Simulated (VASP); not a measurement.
Computed with r2SCAN meta-GGA, VASP's PBE PAW potentials (set 64) (plane waves; VASP).

The input files of a VASP run:

POSCAR:
```
TlCl
1.0
  3.7977143751   0.0000000000   0.0000000000
  0.0000000000   3.7977143751   0.0000000000
  0.0000000000   0.0000000000   3.7977143751
Tl Cl
1 1
Cart
  0.0000000000   0.0000000000   0.0000000000
  1.8988571875   1.8988571875   1.8988571875
```

**INCAR**
```
ALGO  =  Normal
EDIFF  =  1E-7
ENCUT  =  520
ISIF  =  2
ISMEAR  =  0
LASPH  =  .TRUE.
LCHARG  =  .FALSE.
LMAXMIX  =  4
LMIXTAU  =  .TRUE.
LREAL  =  .FALSE.
LWAVE  =  .FALSE.
METAGGA  =  R2SCAN
NELM  =  100
PREC  =  Accurate
SIGMA  =  0.05
SYSTEM  =  TlCl
```

KPOINTS:
```
Automatic mesh
0
Gamma
7 7 7
0 0 0
```

POTCAR, in this order: Tl_d Cl (PBE.64 set). Program: vasp_std.

### Question
Predict the energy per atom (σ→0).

### Answer

```yaml
energy per atom (σ→0): -30.772 eV/atom
```

OSZICAR:
```
...
DAV:  13    -0.615433817581E+02   -0.10097E-01   -0.79579E-03   584   0.843E-01    0.660E-02
DAV:  14    -0.615441702149E+02   -0.78846E-03   -0.12627E-03   578   0.326E-01    0.562E-02
DAV:  15    -0.615441680637E+02    0.21512E-05   -0.35436E-05   620   0.557E-02    0.381E-02
DAV:  16    -0.615441702030E+02   -0.21393E-05   -0.89044E-06   596   0.326E-02    0.153E-02
DAV:  17    -0.615441743973E+02   -0.41943E-05   -0.82315E-06   608   0.256E-02    0.392E-03
DAV:  18    -0.615441746186E+02   -0.22126E-06   -0.76239E-07   590   0.736E-03    0.416E-03
DAV:  19    -0.615441747068E+02   -0.88252E-07   -0.16546E-07   438   0.385E-03
   1 F= -.61544175E+02 E0= -.61544175E+02  d E =-.516231E-13
```

The compound is TlCl in the CsCl type structure. This cell is one point of a volume scan, at 0.97 of the reference volume.
